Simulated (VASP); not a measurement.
Computed with rev-vdW-DF2, VASP's PBE PAW potentials (set 64) (plane waves; VASP).

VASP ran on this input.

POSCAR:
```
Pt3Ti
3.9279870
  1.0000000464   0.0000000000   0.0000000000
  0.0000000000   1.0000000464   0.0000000000
  0.0000000000   0.0000000000   1.0000000464
Ti Pt
1 3
Cart
  0.0000000000   0.0000000000   0.0000000000
  0.0000000000   0.5000000232   0.5000000232
  0.5000000232   0.0000000000   0.5000000232
  0.5000000232   0.5000000232   0.0000000000
```

**KPOINTS**
```
k-points along high-symmetry lines
15
Line-mode
Reciprocal
  0.000000   0.000000   0.000000 ! GAMMA
  0.000000   0.500000   0.000000 ! X

  0.000000   0.500000   0.000000 ! X
  0.500000   0.500000   0.000000 ! M

  0.500000   0.500000   0.000000 ! M
  0.000000   0.000000   0.000000 ! GAMMA

  0.000000   0.000000   0.000000 ! GAMMA
  0.500000   0.500000   0.500000 ! R

  0.500000   0.500000   0.500000 ! R
  0.000000   0.500000   0.000000 ! X

  0.500000   0.500000   0.500000 ! R
  0.500000   0.500000   0.000000 ! M
```

**INCAR**
```
! general
SYSTEM  =Pt3Ti
PREC    =Accurate
ENCUT   =520
LREAL   =.FALSE.
LASPH   =.TRUE.
ICHARG  =11

! electronic loop
EDIFF   =1E-7
NELM    =100
ALGO    =Normal
LMAXMIX =6

! smearing
ISMEAR  =0
SIGMA   =0.05

! functional
GGA     =MK
LUSE_VDW=.TRUE.
AGGAC   =0.0
PARAM1  =0.1234568
PARAM2  =0.7114
ZAB_VDW =-1.8867

! output
LWAVE   =.FALSE.
LCHARG  =.FALSE.
LORBIT  =11
```

POTCAR, in this order: Ti_sv Pt (PBE.64 set). Program: vasp_std. Read from the step before: CHGCAR.

Output of the run:

File OSZICAR:
```
       N       E                     dE             d eps       ncg     rms          rms(c)
DAV:   1     0.386637507482E+03    0.38664E+03   -0.21767E+04  4500   0.184E+03
DAV:   2     0.138173041876E+02   -0.37282E+03   -0.36503E+03  4899   0.449E+02
DAV:   3    -0.172994748083E+02   -0.31117E+02   -0.29831E+02  6984   0.108E+02
DAV:   4    -0.185253096073E+02   -0.12258E+01   -0.11717E+01  5415   0.203E+01
DAV:   5    -0.185726728185E+02   -0.47363E-01   -0.46955E-01  6562   0.386E+00
DAV:   6    -0.185735209420E+02   -0.84812E-03   -0.84697E-03  5808   0.472E-01
DAV:   7    -0.185735522786E+02   -0.31337E-04   -0.31304E-04  6721   0.673E-02
DAV:   8    -0.185735528338E+02   -0.55522E-06   -0.55488E-06  5635   0.769E-03
DAV:   9    -0.185735528522E+02   -0.18395E-07   -0.19689E-07  4321   0.109E-03
   1 F= -.18573553E+02 E0= -.18568700E+02  d E =-.970586E-02
```

**OUTCAR**
```
 val. band max:       11.3438327203   @ k =   0.0357   0.0357   0.0000

 cond. band min:      11.3626905863   @ k =   0.0000   0.0000   0.0000



 k-point     1 :       0.0000    0.0000    0.0000
  band No.  band energies     occupation
      1     -46.6955      2.00000
      2     -23.0306      2.00000
      3     -23.0306      2.00000
      4     -23.0306      2.00000
      5       1.3673      2.00000
      6       4.1807      2.00000
      7       4.5152      2.00000
      8       4.5152      2.00000
      9       4.8222      2.00000
     10       4.8222      2.00000
     11       4.8222      2.00000
     12       7.8198      2.00000
     13       7.8198      2.00000
     14       7.8198      2.00000
     15       9.6920      2.00000
     16       9.6920      2.00000
     17      10.8073      2.00000
     18      11.3627      0.70049
     19      11.3627      0.70049
     20      11.3627      0.70048
     21      12.6538      0.00000
     22      12.6538      0.00000
     23      12.9761      0.00000
     24      12.9761      0.00000
     25      12.9776      0.00000

 k-point     2 :       0.0000    0.0357    0.0000
  band No.  band energies     occupation
      1     -46.6955      2.00000
      2     -23.0309      2.00000
      3     -23.0306      2.00000
      4     -23.0306      2.00000
      5       1.3840      2.00000
      6       4.1913      2.00000
      7       4.5213      2.00000
      8       4.5291      2.00000
      9       4.8283      2.00000
     10       4.8323      2.00000
     11       4.8323      2.00000
     12       7.8097      2.00000
     13       7.8250      2.00000
     14       7.8250      2.00000
     15       9.6778      2.00000
     16       9.6943      2.00000
     17      10.7925      2.00000
     18      11.2765      1.95983
     19      11.2765      1.95983
     20      11.3627      0.69960
     21      12.5974      0.00000
     22      12.6458      0.00000
     23      12.8643      0.00000
     24      12.8643      0.00000
...
```

The density is held fixed in this step, so its total energy and stress have no physical meaning. Unless said otherwise, spin-orbit coupling is left out, though it shifts the bands of the heavy elements here.

The compound is Pt3Ti in the L1_2 structure. It was relaxed first. It is a metal in this run: the "val. band max" and "cond. band min" lines only give the nearest sampled levels below and above this run's Fermi level, not the edges of a gap. That Fermi level and the occupations come from filling the k-points of the path alone. The true Fermi level has to be taken from the self-consistent run on a full mesh.
